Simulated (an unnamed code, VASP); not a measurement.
# SnGe: VASP beside the unnamed code, part 2 of 2

Wanted: the spread between two codes on one cell, functional and k mesh. The cell is generated by rule, not measured, and may not be a known phase. The cell is taken from a series of runs on this material, whose earlier steps may have relaxed, scaled, displaced or heated it; both programs get it as it stands.

VASP 6.6.1 and the unnamed code.

So far: The starting structure; VASP: relaxation of cell and atoms, PBEsol, pair 1; the unnamed code: relaxation of cell and atoms, PBEsol, pair 1; Differences.

### 5. VASP: relaxation of cell and atoms, PBEsol, pair 2

Level of this step: PBEsol; plane waves and PAW (Ge_d, Sn_d); invented cell (VASP).

The relaxed volume is the usual yardstick between codes: in a stiff, nearly cubic crystal its relative difference is about their pressure difference at one cell divided by the bulk modulus.

INCAR reads:

```
SYSTEM = SnGe
PREC = Accurate
ENCUT = 500
EDIFF = 1E-07
NELM = 120
ISMEAR = 1
SIGMA = 0.2
LREAL = .FALSE.
ALGO = Normal
GGA = PS
NBANDS = 34
LORBIT = 11
LWAVE = .FALSE.
LCHARG = .FALSE.
ISIF = 3
IBRION = 2
NSW = 80
EDIFFG = -0.005
LASPH = .TRUE.
GGA_COMPAT = .FALSE.
NELMIN = 4
KPAR = 2
```

POSCAR reads:

```
SnGe
1.0
    4.0365560000      0.0000000000      0.0000000000
    0.0000000000      5.5238570000      0.0000000000
    0.0000000000      0.0000000000      4.1246320000
Ge Sn
2 2
Direct
    0.5000000000      0.4999999095      0.3406318430
    1.0000000000      0.9999999095      0.6593681570
    0.5000000000      0.9999999095      0.1601597427
    1.0000000000      0.4999999095      0.8398402573
```

KPOINTS reads:

```
Automatic mesh
0
Gamma
10 8 10
0 0 0
```

Potentials, in the order of the species: Ge_d and Sn_d (PBE family, release 64).

Run with:

```console
> mpirun -np 2 vasp_std
```

Numbers of over 12 decimals in the logs are rounded to 6 here.

The log of the run:

```text
[banner, memory and clock lines left out]
running    2 mpi-ranks, on    1 nodes
[...]
[... a notice as in an earlier step ...]

 LDA part: xc-table for (Slater+PW92), standard interpolation
 POSCAR, INCAR and KPOINTS ok, starting setup
[...]
entering main loop
       N       E                     dE             d eps       ncg     rms          rms(c)
DAV:   1     0.498017078259E+03    0.49802E+03   -0.28057E+04 13590   0.373E+03
DAV:   2     0.724590752133E+02   -0.42556E+03   -0.41890E+03 12256   0.746E+02
DAV:   3    -0.129795586728E+02   -0.85439E+02   -0.84507E+02 13558   0.229E+02
DAV:   4    -0.178972131057E+02   -0.49177E+01   -0.48964E+01 14048   0.622E+01
[...]
DAV:  11    -0.178931105175E+02    0.64532E-06   -0.13700E-05 16294   0.417E-02    0.267E-03
DAV:  12    -0.178931098539E+02    0.66357E-06   -0.25746E-06 14334   0.187E-02    0.124E-03
DAV:  13    -0.178931099189E+02   -0.64952E-07   -0.18573E-07  8056   0.552E-03
   1 F= -.17893110E+02 E0= -.17892402E+02  d E =-.178931E+02
[...]
DAV:   4    -0.178931233222E+02    0.74760E-05   -0.27257E-05 14272   0.678E-02    0.616E-03
DAV:   5    -0.178931234331E+02   -0.11093E-06   -0.15903E-06 15692   0.115E-02    0.275E-03
DAV:   6    -0.178931234567E+02   -0.23563E-07   -0.89361E-08  6924   0.336E-03
   2 F= -.17893123E+02 E0= -.17892408E+02  d E =-.135378E-04
 trial-energy change:   -0.000014  1 .order   -0.000001   -0.000039    0.000036
 step:   0.7173(harm=  0.5183)  dis= 0.00004  next Energy=   -17.893128 (dE=-0.183E-04)
[...]
N       E                     dE             d eps       ncg     rms          rms(c)
DAV:   1    -0.178931922408E+02   -0.68808E-04   -0.12320E-03 15112   0.495E-01    0.461E-02
DAV:   2    -0.178931415802E+02    0.50661E-04   -0.84914E-05 15176   0.129E-01    0.222E-02
DAV:   3    -0.178931270753E+02    0.14505E-04   -0.35485E-05 15816   0.766E-02    0.457E-03
DAV:   4    -0.178931253556E+02    0.17197E-05   -0.21822E-06 14216   0.193E-02    0.172E-03
DAV:   5    -0.178931250418E+02    0.31375E-06   -0.90050E-08  6806   0.331E-03    0.617E-04
DAV:   6    -0.178931250238E+02    0.18048E-07   -0.28397E-08  6434   0.180E-03
   3 F= -.17893125E+02 E0= -.17892412E+02  d E =-.151049E-04
[...]
reached required accuracy - stopping structural energy minimisation
```

OUTCAR, selected parts (step 5):

```text
  Total       -0.0026043     -0.0006826     -0.0037972      0.0000000      0.0000000      0.0000000
  in kB       -0.0454085     -0.0119014     -0.0662071      0.0000000      0.0000000      0.0000000
  external PRESSURE =      -0.0411723 kB  Pullay stress =       0.0000000 kB

 POSITION                                       TOTAL-FORCE (eV/Angst)
 -----------------------------------------------------------------------------------
      2.01770      2.76117      1.40459         0.000000      0.000000      0.000529
      0.00000      5.52233      2.71888         0.000000      0.000000     -0.000529
      2.01770      5.52233      0.66045         0.000000      0.000000      0.001001
      0.00000      2.76117      3.46301         0.000000      0.000000     -0.001001
 -----------------------------------------------------------------------------------
    total drift:                                0.000000      0.000679     -0.000181

  FREE ENERGIE OF THE ION-ELECTRON SYSTEM (eV)
  ---------------------------------------------------
  free  energy   TOTEN  =       -17.8931250238 eV

  energy  without entropy=      -17.8909848678  energy(sigma->0) =      -17.89241164

[... 1 part as in an earlier step ...]

[... 3 further parts left out ...]
[key lines of the parts left out:]
E-fermi :   7.2344
```

### 6. The unnamed code: relaxation of cell and atoms, PBEsol, pair 2

The same cell, functional, mesh and smearing now go to the unnamed code, which takes its cutoff from its data sets.

The cell is taken from a series of runs on this material, whose earlier steps may have relaxed, scaled, displaced or heated it; both programs get it as it stands.

input.yaml reads:

```yaml
crystal:
  lattice:
    - [4.0365559612, 0.0, 0.0]
    - [0.0, 5.5238569505, 0.0]
    - [0.0, 0.0, 4.1246317377]
  atoms:
    - { symbol: Ge, position: [0.5, 0.5, 0.3406319011] }
    - { symbol: Ge, position: [0.0, 0.0, 0.6593680989] }
    - { symbol: Sn, position: [0.5, 0.0, 0.1601597981] }
    - { symbol: Sn, position: [0.0, 0.5, 0.8398402019] }
kpoints:
  mp_grid: { grid: [10, 8, 10] }
hamiltonian:
  xc: pbesol
  pseudopotentials: { kind: paw, paw: { folder: soft_1 }, xc_functional: pbe }
scf:
  occupations: { method: methfessel_paxton, width: 0.2 }
output:
  forces: true
  stress: true
  eigenvalues: true
relax:
  adjacent_minimum: "off"
  f_tol: 0.001
  max_steps: 60
  cell: { stress_tol: 0.01 }
```

Run with:

```console
> dft run input.yaml --threads 4 --pin off --max-ram 10240MiB --backend cpu --events-out ev --progress --plain --runs-dir out
```

The log of the run:

```text
[...]
Crystal: 4 atoms, lattice volume = 91.968 Å³
Basis set: ecut = 420 eV, 1819 PW (Γ), exchange–correlation on 54×80×60 points (8 copies of the dense FFT grid, shifted against one another)
Bands: 34, of which v1, the nominal top of the filled ones, is band 28 counted from 1 (27 counted from 0)
Symmetry: 8 space group operations
[...]
k-points: 180 of 800
[...]
--- Relaxed structure (2 steps of the walk, 2 accepted, 1 SCFs on fresh bases) ---
[...]
cell:  # Å, volume = 91.9551 Å³
    - [4.036238, 0, 0]
    - [0, 5.523222, 0]
    - [0, 0, 4.124835]
  atoms:
    - { symbol: Ge, position: [0.5, 0.5, 0.340681] }
    - { symbol: Ge, position: [0.0, 0, 0.659319] }
    - { symbol: Sn, position: [0.5, 0, 0.160159] }
    - { symbol: Sn, position: [0.0, 0.5, 0.839841] }
[key lines of the parts left out:]
SCF converged after 7 iterations
Free energy (F): -20406.216590 eV
Fermi energy:    10.649575 eV
P = ⅓ Tr σ = 0.0048 GPa (0.048 kbar)
```

It took 21 s on 4 threads of Arm Neoverse V2, shared host; peak memory 0.71 GiB.

### 7. Comparison

Both answers:

```tsv
quantity	unnamed code	VASP	difference
volume (Å³)	91.96	91.89	+0.07 %
edge a after relaxation, in the typed setting (Å)	4.036	4.035	+0.02 %
edge b after relaxation, in the typed setting (Å)	5.523	5.522	+0.02 %
edge c after relaxation, in the typed setting (Å)	4.125	4.123	+0.03 %
```

### 8. The unnamed code: relaxation of cell and atoms, PBEsol, pair 3

The relaxed volume is the usual yardstick between codes: in a stiff, nearly cubic crystal its relative difference is about their pressure difference at one cell divided by the bulk modulus.

The cell is taken from a series of runs on this material, whose earlier steps may have relaxed, scaled, displaced or heated it; both programs get it as it stands.

input.yaml, the sections that differ from step 6:

```yaml
crystal:
  lattice:
    - [2.8246394131, -3.0438007788, 0.0]
    - [2.8246394131, 3.0438007788, 0.0]
    - [0.0, 0.0, 5.2545320685]
  atoms:
    - { symbol: Ge, position: [0.3865317535, 0.6134682465, 0.25] }
    - { symbol: Ge, position: [0.6134682465, 0.3865317535, 0.75] }
    - { symbol: Sn, position: [0.1430783321, 0.8569216679, 0.75] }
    - { symbol: Sn, position: [0.8569216679, 0.1430783321, 0.25] }
kpoints:
  mp_grid: { grid: [10, 10, 8] }
# hamiltonian, scf, output, relax: as in step 6
```

The log of the run:

```text
[...]
Crystal: 4 atoms, lattice volume = 90.353 Å³
Basis set: ecut = 420 eV, 1747 PW (Γ), exchange–correlation on 60×60×72 points (8 copies of the dense FFT grid, shifted against one another)
Bands: 34, of which v1, the nominal top of the filled ones, is band 28 counted from 1 (27 counted from 0)
Symmetry: 8 space group operations
[...]
k-points: 155 of 800
[...]
--- Relaxed structure (3 steps of the walk, 3 accepted, 1 SCFs on fresh bases) ---
[...]
cell:  # Å, volume = 90.3423 Å³
    - [2.824044, -3.044881, 0]
    - [2.824044, 3.044881, 0]
    - [0.0, 0, 5.253146]
  atoms:
    - { symbol: Ge, position: [0.386695, 0.613305, 0.25] }
    - { symbol: Ge, position: [0.613305, 0.386695, 0.75] }
    - { symbol: Sn, position: [0.143207, 0.856793, 0.75] }
    - { symbol: Sn, position: [0.856793, 0.143207, 0.25] }
[key lines of the parts left out:]
SCF converged after 6 iterations
Free energy (F): -20406.280640 eV
Fermi energy:    10.936029 eV
P = ⅓ Tr σ = 0.0028 GPa (0.028 kbar)
```

Wall time 21 s (4 threads of Arm Neoverse V2, shared host); peak memory 0.66 GiB.

### 9. VASP: relaxation of cell and atoms, PBEsol, pair 3

The same cell, functional, mesh and smearing now go to VASP, with its own data sets.

INCAR is that of step 5.

POSCAR reads:

```
SnGe
1.0
    2.8246390000     -3.0438010000      0.0000000000
    2.8246390000      3.0438010000      0.0000000000
    0.0000000000      0.0000000000      5.2545320000
Ge Sn
2 2
Direct
    0.3865318396      0.6134681604      0.2500000000
    0.6134681604      0.3865318396      0.7500000000
    0.1430783418      0.8569216582      0.7500000000
    0.8569216582      0.1430783418      0.2500000000
```

KPOINTS reads:

```
Automatic mesh
0
Gamma
10 10 8
0 0 0
```

Run with:

```console
> mpirun -np 2 vasp_std
```

The log of the run:

```text
[... set-up lines as in an earlier step ...]
 entering main loop
       N       E                     dE             d eps       ncg     rms          rms(c)
DAV:   1     0.494236865386E+03    0.49424E+03   -0.28123E+04 11674   0.372E+03
DAV:   2     0.708164966721E+02   -0.42342E+03   -0.41703E+03 10564   0.734E+02
DAV:   3    -0.131151783054E+02   -0.83932E+02   -0.82974E+02 11756   0.227E+02
DAV:   4    -0.179663569172E+02   -0.48512E+01   -0.48240E+01 12076   0.620E+01
[...]
DAV:  11    -0.179567500166E+02    0.14563E-05   -0.19667E-05 13728   0.457E-02    0.317E-03
DAV:  12    -0.179567491913E+02    0.82525E-06   -0.33887E-06 12374   0.230E-02    0.187E-03
DAV:  13    -0.179567491943E+02   -0.30141E-08   -0.14356E-07  7644   0.323E-03
   1 F= -.17956749E+02 E0= -.17957242E+02  d E =-.179567E+02
[...]
N       E                     dE             d eps       ncg     rms          rms(c)
DAV:   1    -0.179574051010E+02   -0.65591E-03   -0.11931E-02 12790   0.153E+00    0.143E-01
[...]
DAV:   4    -0.179567659099E+02    0.51709E-05   -0.23513E-05 12274   0.616E-02    0.535E-03
DAV:   5    -0.179567661009E+02   -0.19107E-06   -0.13119E-06 13716   0.109E-02    0.235E-03
DAV:   6    -0.179567661332E+02   -0.32302E-07   -0.85056E-08  5930   0.362E-03
   2 F= -.17956766E+02 E0= -.17957262E+02  d E =-.169389E-04
 trial-energy change:   -0.000017  1 .order   -0.000005   -0.000031    0.000020
 step:   0.8123(harm=  0.6011)  dis= 0.00002  next Energy=   -17.956768 (dE=-0.188E-04)
[...]
N       E                     dE             d eps       ncg     rms          rms(c)
DAV:   1    -0.179567889343E+02   -0.22833E-04   -0.41677E-04 12710   0.286E-01    0.268E-02
DAV:   2    -0.179567721033E+02    0.16831E-04   -0.29968E-05 13014   0.769E-02    0.130E-02
DAV:   3    -0.179567670750E+02    0.50284E-05   -0.12178E-05 13546   0.448E-02    0.264E-03
DAV:   4    -0.179567662969E+02    0.77813E-06   -0.82337E-07 11738   0.116E-02    0.992E-04
DAV:   5    -0.179567661321E+02    0.16480E-06   -0.32900E-08  5632   0.207E-03    0.352E-04
DAV:   6    -0.179567661189E+02    0.13188E-07   -0.11522E-08  5540   0.126E-03
   3 F= -.17956766E+02 E0= -.17957261E+02  d E =-.169245E-04
[...]
reached required accuracy - stopping structural energy minimisation
```

From OUTCAR (step 9):

```text
  Total       -0.0048162      0.0005015     -0.0046618      0.0000000     -0.0000000      0.0000000
  in kB       -0.0854733      0.0089011     -0.0827346      0.0000000     -0.0000000      0.0000000
  external PRESSURE =      -0.0531023 kB  Pullay stress =       0.0000000 kB

 POSITION                                       TOTAL-FORCE (eV/Angst)
 -----------------------------------------------------------------------------------
      2.82361      0.69059      1.31330         0.000000     -0.000023     -0.000000
      2.82361     -0.69059      3.93990         0.000000      0.000023      0.000000
      2.82361      2.17231      3.93990         0.000000     -0.000271     -0.000000
      2.82361     -2.17231      1.31330         0.000000      0.000271      0.000000
 -----------------------------------------------------------------------------------
    total drift:                                0.000000      0.000000     -0.000000

  FREE ENERGIE OF THE ION-ELECTRON SYSTEM (eV)
  ---------------------------------------------------
  free  energy   TOTEN  =       -17.9567661189 eV

  energy  without entropy=      -17.9582521537  energy(sigma->0) =      -17.95726146

[... 2 parts as in an earlier step ...]

[... 2 further parts left out ...]
[key lines of the parts left out:]
E-fermi :   7.4595
```

### 10. Comparison

The two programs side by side:

```tsv
quantity	unnamed code	VASP	difference
volume (Å³)	90.34	90.28	+0.07 %
edge a after relaxation, in the typed setting (Å)	4.153	4.151	+0.04 %
edge c after relaxation, in the typed setting (Å)	5.253	5.253	+0.00 %
```

### 11. What came out

```
difference in volume (relaxation of cell and atoms, PBEsol, pair 1) : 0.080 %
difference in volume (relaxation of cell and atoms, PBEsol, pair 2) : 0.070 %
difference in volume (relaxation of cell and atoms, PBEsol, pair 3) : 0.071 %
```

In words: The difference in volume is 0.080 % (relaxation of cell and atoms, PBEsol, pair 1), within the 1.2 % picked in this series as the mark of a large difference, as far as the stopping tolerances let one tell. 4 further pairs of this series are not shown here. How closely two codes agree says nothing of how well the functional describes the real material.

[Lines on the potential files, build, host, timing and source positions are cut from VASP's logs without a mark.]

[Logs are printed without paths, hosts, clocks, repeated set-up lines and the standing remarks that a program may print on its own settings, such as how far it seeks lower states.]

[Hosts, paths, dates, database ids (printed as entryN), source tags and the programs' standing remarks are cut or masked in the printed files.]

[VASP runs that did not converge can be left out without a line of their own.]
